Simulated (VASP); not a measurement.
OSZICAR of a VASP run on BaSnO₃ (space group Pm-3m):

**OSZICAR**
```
       N       E                     dE             d eps       ncg     rms          rms(c)
DAV:   1     0.405731220194E+03    0.40573E+03   -0.18480E+04   508   0.177E+03
DAV:   2     0.726064912308E+01   -0.39847E+03   -0.38884E+03   596   0.479E+02
DAV:   3    -0.340289647848E+02   -0.41290E+02   -0.41064E+02   567   0.152E+02
DAV:   4    -0.360672560163E+02   -0.20383E+01   -0.20356E+01   755   0.317E+01
DAV:   5    -0.360938686597E+02   -0.26613E-01   -0.26605E-01   646   0.302E+00    0.132E+01
DAV:   6    -0.314670722896E+02    0.46268E+01   -0.26236E+01   717   0.647E+01    0.584E+00
DAV:   7    -0.314733625823E+02   -0.62903E-02   -0.17640E+00   552   0.806E+00    0.297E+00
DAV:   8    -0.314412925765E+02    0.32070E-01   -0.28728E-01   678   0.385E+00    0.670E-01
DAV:   9    -0.314338236679E+02    0.74689E-02   -0.65818E-02   760   0.217E+00    0.164E-01
DAV:  10    -0.314344888501E+02   -0.66518E-03   -0.78767E-03   775   0.118E+00    0.106E-01
DAV:  11    -0.314343620127E+02    0.12684E-03   -0.30310E-03   760   0.576E-01    0.440E-02
DAV:  12    -0.314343375665E+02    0.24446E-04   -0.22611E-04   703   0.130E-01    0.172E-02
DAV:  13    -0.314343358885E+02    0.16780E-05   -0.22686E-05   640   0.288E-02    0.365E-03
DAV:  14    -0.314343354806E+02    0.40787E-06   -0.75027E-07   375   0.105E-02
   1 F= -.31434335E+02 E0= -.31433837E+02  d E =-.997770E-03
```

**Question.** Which electronic solver shows in the log?

**Answer.** It is blocked Davidson (ALGO = Normal, or the opening steps of other solvers). The INCAR had ALGO = Normal.

**Question.** Can the final energy be trusted as converged?

**Answer.** The run converged. It stopped with EDIFF = 1E-6, NELM = 100 (PBE GGA, plane waves, VASP's PBE PAW potentials (set 64)).

The structure comes from a computed database's BaSnO3 entry; how it stands against other phases isn't given here. The cell was scaled to a = 4.246 Å, which leaves it stretched (computed pressure about -8.6 GPa), and was not relaxed at this level.
